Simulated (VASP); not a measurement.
Computed with PBE GGA, VASP's PBE PAW potentials (set 64) (plane waves; VASP).

The input files of a VASP run:

**POSCAR**
```
Ga35CN36
1
    4.8683178927    -8.4321738171     0.0000000000
    4.8683178927     8.4321738171     0.0000000000
    0.0000000000     0.0000000000    10.5562839806
Ga N C
35 36 1
Direct
  0.2222925421   0.1113167838   0.2496099557
  0.1126718919   0.2251426176   0.0003560685
  0.2220312735   0.1108097011   0.7520288523
  0.1181537699   0.2247920864   0.5017086050
  0.2306064839   0.4486293748   0.2553650574
  0.1128210250   0.5544214721   0.0003312383
  0.2243475703   0.4455585656   0.7404512877
  0.1183456493   0.5599707538   0.5017114925
  0.2223668459   0.7776944780   0.2496077564
  0.1111430041   0.8889140122   0.0010118988
  0.2221426254   0.7782693534   0.7519460513
  0.1113177049   0.8888685447   0.5012189558
  0.5558394344   0.1110864375   0.2508894138
  0.4456490182   0.2248499096   0.0004285030
  0.5559368323   0.1112134960   0.7509846652
  0.4402405717   0.2247783159   0.5017759244
  0.5512208796   0.4484769911   0.2555864571
  0.4446009550   0.5554616569   0.9964320865
  0.5549054014   0.4452611466   0.7404309510
  0.5511389431   0.7689794888   0.2555218389
  0.4456235047   0.8872163076   0.0004331292
  0.5548867522   0.7761966144   0.7405137638
  0.4403638511   0.8819363147   0.5017929924
  0.8886207590   0.1110834134   0.2508654396
  0.7778332479   0.2222327249   0.0009438195
  0.8889411271   0.1113861537   0.7509935511
  0.7779162657   0.2220866760   0.5014987824
  0.8886872060   0.4439686331   0.2508044861
  0.7749068843   0.5541352737   0.0004042809
  0.8891004189   0.4443320195   0.7509405778
  0.7753728840   0.5597542953   0.5017636774
  0.8885131393   0.7774384133   0.2496242895
  0.7749156370   0.8873316328   0.0004379114
  0.8893753019   0.7780647085   0.7521942321
  0.7755057825   0.8819765564   0.5017239548
  0.2217252332   0.1099125087   0.4375278201
  0.1129176428   0.2261275341   0.1912961923
  0.2225465875   0.1118296514   0.9401736048
  0.1111947238   0.2216571680   0.6882228243
  0.2662090070   0.4662671687   0.4512352735
  0.1129848315   0.5535470364   0.1912370219
  0.2245511539   0.4457188848   0.9305668821
  0.1113140814   0.5565844222   0.6881643602
  0.2218895038   0.7783908308   0.4375010089
  0.1110334664   0.8888118460   0.1886312837
  0.2226151493   0.7775514020   0.9400960575
  0.1111330655   0.8890352142   0.6895981366
  0.5545204615   0.1104123509   0.4396653105
  0.4464927128   0.2260369632   0.1914168458
  0.5547971136   0.1106106884   0.9397178245
  0.4437780544   0.2212940557   0.6881732666
  0.5339601323   0.4661494010   0.4512588362
  0.4443803711   0.5552937170   0.1826673011
  0.5545078711   0.4453234854   0.9305845590
  0.4447508165   0.5556081301   0.6493640377
  0.5339245247   0.7340473031   0.4512316765
  0.4464594219   0.8867881169   0.1912892701
  0.5544607287   0.7755890100   0.9306921845
  0.4438061528   0.8890349329   0.6882182521
  0.8895917742   0.1104766039   0.4396089561
  0.7777154804   0.2220114297   0.1888516148
  0.8893022723   0.1107408612   0.9397121772
  0.7779732149   0.2223158332   0.6895884075
  0.8897519576   0.4454972726   0.4395943301
  0.7736232731   0.5532391424   0.1913630410
  0.8893832325   0.4452257008   0.9397208397
  0.7788534012   0.5563437838   0.6882654343
  0.8901888637   0.7782085115   0.4375451015
  0.7736018882   0.8867234354   0.1913313361
  0.8881659531   0.7773762182   0.9403429037
  0.7787766573   0.8890967997   0.6882512854
  0.4445780406   0.5554936621   0.5013227945
```

**KPOINTS**
```
Automatic mesh
0
Gamma
1 1 1
0 0 0
```

### INCAR
```
SYSTEM  =  Ga35CN36
PREC  =  Normal; ENCUT  =  400; LREAL  =  Auto
LASPH  =  .TRUE.; ISYM  =  0; NELECT  =  287.0
EDIFF  =  1E-6; NELM  =  100; NELMIN  =  4
ALGO  =  Fast; LMAXMIX  =  4
ISMEAR  =  0; SIGMA  =  0.05
GGA  =  PE
ISPIN  =  2; MAGMOM  =  72*0.0139; NUPDOWN  =  1
LWAVE  =  .TRUE.; LCHARG  =  .FALSE.; LORBIT  =  11
LHYPERFINE  =  .TRUE.
```

POTCAR, in this order: Ga N C (PBE.64 set). Program: vasp_gam. Read from the step before: WAVECAR.

The run wrote:

### OUTCAR
```
 ion  position               nearest neighbor table
   1  0.222  0.111  0.250-  45 1.98  36 1.98  49 1.99  37 1.99  10 3.23   4 3.23  16 3.24  14 3.24
                             2 3.24  17 3.24   5 3.25  24 3.25   9 3.25  13 3.25  32 3.25  12 3.25
   2  0.113  0.225  0.000-  38 1.99  62 1.99  42 2.00  37 2.02   6 3.21  18 3.22   3 3.23   1 3.24
                            26 3.24  14 3.24  25 3.25  24 3.25  10 3.27   5 3.29  33 3.29   7 3.31
   3  0.222  0.111  0.752-  47 1.98  38 1.99  39 1.99  51 1.99   4 3.22  16 3.22  10 3.23   2 3.23
                            14 3.23  11 3.24  34 3.24  12 3.24  26 3.25  15 3.25   7 3.25  19 3.25
   4  0.118  0.225  0.502-  36 1.96  39 1.97  60 2.04  40 2.12   7 3.13  16 3.14   5 3.21   3 3.22
                             1 3.23  12 3.24   8 3.26  26 3.27  24 3.28  27 3.30  35 3.34
   5  0.231  0.449  0.255-  53 1.96  37 2.00  41 2.00  40 2.09  20 3.12  17 3.12   8 3.21   4 3.21
                             1 3.25   9 3.25  18 3.28   2 3.29   6 3.29  28 3.31  24 3.31
   6  0.113  0.554  0.000-  46 1.99  66 1.99  42 2.00  41 2.02   2 3.21  18 3.23  11 3.23   9 3.24
                            30 3.24  21 3.24  25 3.25  28 3.25  10 3.27   5 3.29  29 3.29   7 3.31
   7  0.224  0.446  0.740-  39 1.97  43 1.97  42 2.01  55 2.09   8 3.13   4 3.13  22 3.22  19 3.22
                             3 3.25  11 3.25  30 3.26  26 3.26  18 3.28   6 3.31   2 3.31
   8  0.118  0.560  0.502-  44 1.96  43 1.97  64 2.04  40 2.12   7 3.13  23 3.14   5 3.21  11 3.22
                             9 3.23  12 3.24   4 3.26  30 3.26  28 3.28  27 3.30  31 3.34
   9  0.222  0.778  0.250-  45 1.98  44 1.98  57 1.99  41 1.99  10 3.23   8 3.23  21 3.23  23 3.24
                             6 3.24  20 3.24   5 3.25  13 3.25   1 3.25  28 3.25  32 3.25  12 3.25
  10  0.111  0.889  0.001-  45 1.98  46 1.99  70 1.99  38 1.99  34 3.22   1 3.23   9 3.23  11 3.23
                             3 3.23  32 3.23  14 3.26  21 3.27   6 3.27  33 3.27   2 3.27  29 3.27
  11  0.222  0.778  0.752-  47 1.98  46 1.99  59 1.99  43 1.99  23 3.22   8 3.22  10 3.23  21 3.23
                             6 3.23   3 3.24  12 3.24  34 3.24  15 3.25  30 3.25  22 3.25   7 3.25
  12  0.111  0.889  0.501-  36 1.98  44 1.98  68 1.98  47 1.99  35 3.24   8 3.24  16 3.24   4 3.24
                            23 3.24  31 3.24  11 3.24   3 3.24  34 3.24   9 3.25   1 3.25  32 3.25
...
```

OSZICAR:
```
       N       E                     dE             d eps       ncg     rms          rms(c)
DAV:   1    -0.441325553147E+03   -0.44133E+03   -0.33312E-05  1008   0.181E-02    0.887E-03
RMM:   2    -0.441325549445E+03    0.37024E-05   -0.14509E-05   730   0.611E-03    0.185E-03
RMM:   3    -0.441325549713E+03   -0.26774E-06   -0.48282E-06   697   0.366E-03    0.173E-03
RMM:   4    -0.441325549678E+03    0.34732E-07   -0.49315E-07   551   0.143E-03
   1 F= -.44132555E+03 E0= -.44131100E+03  d E =-.291079E-01  mag=     1.0000
```

### OUTCAR
```
------------------------ aborting loop because EDIFF is reached ----------------------------------------
  FORCE on cell =-STRESS in cart. coord.  units (eV):
  Direction    XX          YY          ZZ          XY          YZ          ZX
  --------------------------------------------------------------------------------------
  Total      -45.5850141    -45.1712286    -53.4313509     -0.0251153      0.0034168     -0.0182631
  in kB      -84.2700275    -83.5050894    -98.7750361     -0.0464290      0.0063164     -0.0337618
  external PRESSURE =     -88.8500510 kB  Pullay stress =       0.0000000 kB
  volume of cell :      866.68
      direct lattice vectors                 reciprocal lattice vectors
     4.868317893 -8.432173817  0.000000000     0.102704879 -0.059296690  0.000000000
     4.868317893  8.432173817  0.000000000     0.102704879  0.059296690  0.000000000
     0.000000000  0.000000000 10.556283981     0.000000000  0.000000000  0.094730305
 POSITION                                       TOTAL-FORCE (eV/Angst)
 -----------------------------------------------------------------------------------
      1.62412     -0.93577      2.63495         0.001512      0.002019      0.007748
      1.64459      0.94837      0.00376         0.008704     -0.004173     -0.006401
      1.62038     -0.93784      7.93863         0.015443     -0.000356      0.004707
      1.66957      0.89919      5.29618         0.005619      0.002070     -0.002169
      3.30674      1.83841      2.69571         0.002532     -0.003368     -0.005218
      3.24835      3.72365      0.00350        -0.000062      0.002260     -0.006896
      3.26132      1.86529      7.81641        -0.005184      0.019985      0.006998
      3.30226      3.72386      5.29621        -0.005286      0.002850     -0.000643
      4.86862      4.68262      2.63493        -0.004232     -0.006811      0.007034
      4.86860      6.55830      0.01068        -0.003027      0.003133     -0.003731
      4.87032      4.68936      7.93776        -0.004375     -0.016301      0.011607
      4.86922      6.55644      5.29101        -0.007206      0.010470      0.016450
      3.24681     -3.75023      2.64846         0.005052     -0.003954      0.003806
      3.26420     -1.86182      0.00452         0.005422      0.001011      0.002251
      3.24790     -3.74998      7.92761         0.003283      0.008028      0.003206
      3.23752     -1.81682      5.29689        -0.004928      0.009283     -0.005286
      4.86685     -0.86635      2.69804         0.002435     -0.005938     -0.010872
      4.86862      0.93480     10.51862         0.000434     -0.002909     -0.014281
      4.86913     -0.92454      7.81620        -0.012448     -0.008464      0.016554
      6.42676      1.83687      2.69736         0.000765     -0.002767     -0.011589
      6.48869      3.72359      0.00457         0.002116     -0.007850     -0.006580
      6.48014      1.86612      7.81707        -0.004340      0.004965      0.017123
      6.43738      3.72342      5.29707         0.003027      0.007879     -0.003902
      4.86688     -6.55633      2.64821        -0.001766     -0.000742     -0.002653
      4.86864     -4.68492      0.00996        -0.004388     -0.001481     -0.010241
      4.86991     -6.55648      7.92770        -0.006847     -0.009487     -0.000121
      4.86833     -4.68685      5.29396         0.007879      0.002656      0.013490
      6.48779     -3.74994      2.64756         0.004079      0.001768      0.005489
      6.47020     -1.86158      0.00427         0.003901     -0.001980     -0.000159
      6.49157     -3.75036      7.92714         0.001229      0.009944      0.005149
      6.49982     -1.81813      5.29676         0.002824      0.011712      0.009048
      8.11038     -0.93660      2.63510         0.001452     -0.003241      0.000764
      8.09235      0.94791      0.00462        -0.003209     -0.005606     -0.000335
      8.11763     -0.93859      7.94038        -0.014226      0.000362     -0.019273
      8.06915      0.89778      5.29634        -0.015526     -0.006452      0.004464
      1.61452     -0.94282      4.61867         0.007988      0.000272     -0.008580
      1.65058      0.95461      2.01938         0.011511     -0.002244     -0.003867
      1.62785     -0.93358      9.92474        -0.000003      0.001096      0.012595
      1.62043      0.93144      7.26508        -0.006473     -0.011412     -0.008221
      3.56593      1.68693      4.76337        -0.004386      0.009811      0.001620
      3.24489      3.71490      2.01875         0.000674     -0.014848     -0.000100
      3.26309      1.86492      9.82333        -0.003763     -0.010919      0.007185
      3.25154      3.75460      7.26446        -0.000447     -0.012761      0.000668
      4.86968      4.69252      4.61838         0.002406     -0.003351     -0.004859
      4.86756      6.55836      1.99125         0.002526      0.002223     -0.007579
      4.86913      4.67932      9.92392        -0.004390      0.001865      0.012051
      4.86914      6.55941      7.27959        -0.000235     -0.002286      0.017632
      3.23710     -3.74480      4.64123         0.008952     -0.000384     -0.006472
      3.27409     -1.85892      2.02065         0.003754      0.003455     -0.014946
      3.23942     -3.74546      9.91993         0.002120      0.003417      0.004739
      3.23778     -1.87602      7.26455        -0.002197      0.007682      0.007110
      4.86885     -0.57179      4.76362        -0.002107      0.019273      0.005233
      4.86673      0.93524      1.92829         0.001424      0.004755      0.005246
      4.86750     -0.92066      9.82351         0.001781      0.007332     -0.000067
      4.87007      0.93477      6.85487        -0.002837      0.005943     -0.018214
      6.17289      1.68747      4.76333        -0.005918     -0.002997      0.005002
      6.49067      3.71293      2.01930         0.001970     -0.002902      0.001453
      6.47510      1.86459      9.82465        -0.005229     -0.008496     -0.008152
      6.48869      3.75425      7.26503        -0.001782     -0.006875     -0.003638
      4.86865     -6.56963      4.64064        -0.000471      0.001474     -0.003342
      4.86699     -4.68579      1.99357         0.005993      0.006226      0.005150
      4.86853     -6.56497      9.91987        -0.000165     -0.003593      0.004738
      4.86973     -4.68540      7.27949        -0.004674      0.003936      0.005502
      6.50042     -3.74603      4.64048        -0.007839      0.004017     -0.002325
      6.45959     -1.85832      2.02008        -0.001131     -0.002067     -0.008136
      6.49730     -3.74521      9.91996         0.003152     -0.000966     -0.000232
      6.50016     -1.87624      7.26553         0.006046      0.007591     -0.005828
      8.12229     -0.94424      4.61885         0.001599      0.002771     -0.011301
      8.08299      0.95386      2.01975         0.001322     -0.001498      0.002602
      8.10839     -0.93420      9.92653        -0.000265      0.000024      0.001561
      8.11974      0.93024      7.26538         0.000551     -0.005280     -0.006877
      4.86867      0.93526      5.29211         0.009886     -0.008797     -0.002895
 -----------------------------------------------------------------------------------
    total drift:                               -0.007152     -0.001731     -0.359679
  FREE ENERGIE OF THE ION-ELECTRON SYSTEM (eV)
  ---------------------------------------------------
  free  energy   TOTEN  =      -441.3255496778 eV

  energy  without entropy=     -441.2964417732  energy(sigma->0) =     -441.31099573

 total charge

# of ion       s       p       d       tot
------------------------------------------
    1        0.982   1.331   0.352   2.665
    2        0.978   1.297   0.337   2.612
    3        0.982   1.332   0.351   2.665
    4        0.975   1.250   0.319   2.544
    5        0.980   1.283   0.328   2.591
    6        0.978   1.298   0.337   2.613
    7        0.979   1.280   0.330   2.589
    8        0.975   1.251   0.319   2.545
    9        0.983   1.332   0.352   2.667
   10        0.982   1.335   0.352   2.668
   11        0.982   1.332   0.352   2.666
   12        0.981   1.337   0.351   2.668
...
```
(Selected blocks of OUTCAR.)

OUTCAR:
```
 val. band max:        2.5882260939   @ k =   0.0000   0.0000   0.0000

 cond. band min:       2.5898354744   @ k =   0.0000   0.0000   0.0000


 Fermi energy:         2.7699716947

 spin component 1

 k-point     1 :       0.0000    0.0000    0.0000
  band No.  band energies     occupation
      1     -14.5130      1.00000
      2     -12.7043      1.00000
      3     -12.0583      1.00000
      4     -11.9023      1.00000
      5     -11.6943      1.00000
      6     -11.6931      1.00000
      7     -11.5921      1.00000
      8     -11.5863      1.00000
      9     -11.5849      1.00000
     10     -11.3230      1.00000
     11     -11.2441      1.00000
     12     -11.1089      1.00000
     13     -11.1086      1.00000
     14     -10.9800      1.00000
     15     -10.9786      1.00000
     16     -10.9479      1.00000
     17     -10.9467      1.00000
     18     -10.9425      1.00000
     19     -10.9355      1.00000
     20     -10.9315      1.00000
     21     -10.9298      1.00000
     22     -10.7932      1.00000
     23     -10.4875      1.00000
     24     -10.4864      1.00000
     25     -10.4687      1.00000
     26     -10.3043      1.00000
     27     -10.2639      1.00000
     28     -10.2305      1.00000
     29     -10.2073      1.00000
     30     -10.2064      1.00000
     31     -10.1804      1.00000
     32     -10.1587      1.00000
     33     -10.1577      1.00000
     34     -10.0858      1.00000
     35     -10.0804      1.00000
     36     -10.0788      1.00000
     37      -6.0364      1.00000
     38      -4.1764      1.00000
     39      -3.7751      1.00000
     40      -3.7727      1.00000
     41      -3.5027      1.00000
     42      -3.2460      1.00000
     43      -3.2453      1.00000
     44      -3.1765      1.00000
     45      -3.0994      1.00000
     46      -3.0528      1.00000
     47      -3.0506      1.00000
     48      -3.0482      1.00000
     49      -2.9842      1.00000
...
```

At this cut-off the stress carries a Pulay error, which pulls relaxed volumes low. The cell is charged, with a uniform compensating background.  The supercell is sampled at Γ alone, which is coarse: total energies, pressure and levels can be off, energies of defects by several tenths of an eV.

The cell is a supercell with a defect, built from GaN (wurtzite): C_Ga, charge +2. The unpaired hole lies at the top of the valence band, spread over many N atoms, and not in a level of the carbon. So this is no localised +2 state of the defect, and the printed band maximum and minimum, 2.588 and 2.590 eV, lie within the valence band and don't give GaN's gap.
